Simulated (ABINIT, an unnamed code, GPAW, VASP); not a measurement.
# Code comparison for Ni (Fm-3m, 1 atom in the cell)

Self-consistent single point, at a second geometry (lattice scaled by 0.98). First geometry:

```yaml
crystal:
  lattice:
    - [0.00000, 1.73712, 1.73712]
    - [1.73712, 0.00000, 1.73712]
    - [1.73712, 1.73712, 0.00000]
  atoms:
    - { symbol: Ni, position: [0.00000, 0.00000, 0.00000], spin: 1.0 }
```
(The spins are starting values, not results.)

Shared settings, as the unnamed code writes them: kpoints.mp_grid.grid = 11 11 11; scf.occupations.method = fermi_dirac; scf.occupations.width = 0.1 eV. Potentials and cutoffs stand in the table.

```json
[
 {"code": "ABINIT", "model": "PBE, PAW (JTH v2.0 PBE PAW)", "ΔF from the first geometry (meV/atom)": "66.5", "pressure (GPa)": "11.08", "size of the net moment (μB/atom)": "0.57", "cutoff": "816 eV"},
 {"code": "GPAW", "model": "PBE, GPAW PAW datasets PBE (gpaw-data 1.0.1)", "ΔF from the first geometry (meV/atom)": "74.5", "pressure (GPa)": "28.81", "size of the net moment (μB/atom)": "0.57", "cutoff": "850 eV"},
 {"code": "unnamed code", "model": "PBE, default PAW files", "ΔF from the first geometry (meV/atom)": "62.5", "pressure (GPa)": "24.97", "size of the net moment (μB/atom)": "0.57", "cutoff": "420 eV"},
 {"code": "VASP", "model": "PBE, VASP's PBE PAW potentials (set 64)", "ΔF from the first geometry (meV/atom)": "61.0", "pressure (GPa)": "24.14", "size of the net moment (μB/atom)": "0.57", "cutoff": "300 eV"}
]
```

For ABINIT (by 14.8 GPa) and VASP (by 0.4 GPa) the energy change implies a higher mean pressure than the pressures printed at the two geometries. For VASP, at 300 eV, this may be finite-basis (Pulay) stress. For ABINIT, at 816 eV, the gap is far too large for that: its printed stress is at odds with its own energies and shouldn't be taken as the PBE pressure of Ni, while its energy change is in line with the other programs.

On the unnamed code's run: with one magnetic atom in the cell only a parallel order is possible.

The spread over the programs that give each value: ΔF from the first geometry within 13.5 meV/atom; pressure within 17.73 GPa (mostly from ABINIT's inconsistent stress); size of the net moment within 0.00 μB/atom.

The unnamed code's pressure is given at a fixed set of plane waves, as the other plane-wave codes print theirs; with its correction for the finite basis it is 25.05 GPa. In the pressure, ABINIT (by 13.47) and GPAW (by 4.26) lie more than 1 GPa from the median of the plane-wave programs.

VASP's run is marked for a possible Pulay error in its stress at this cutoff; no cutoff test was made.

The starting cell has typed, rounded lattice constants, without a prior relaxation at this level. Its lattice was rescaled by a random factor within 2.5 % of one. For this run, on top of that: lattice scaled by 0.98.

Left out of this page: Quantum ESPRESSO, Elk, FLEUR and SIESTA (not drawn, or without a comparable value).

Keys are those of the unnamed code.
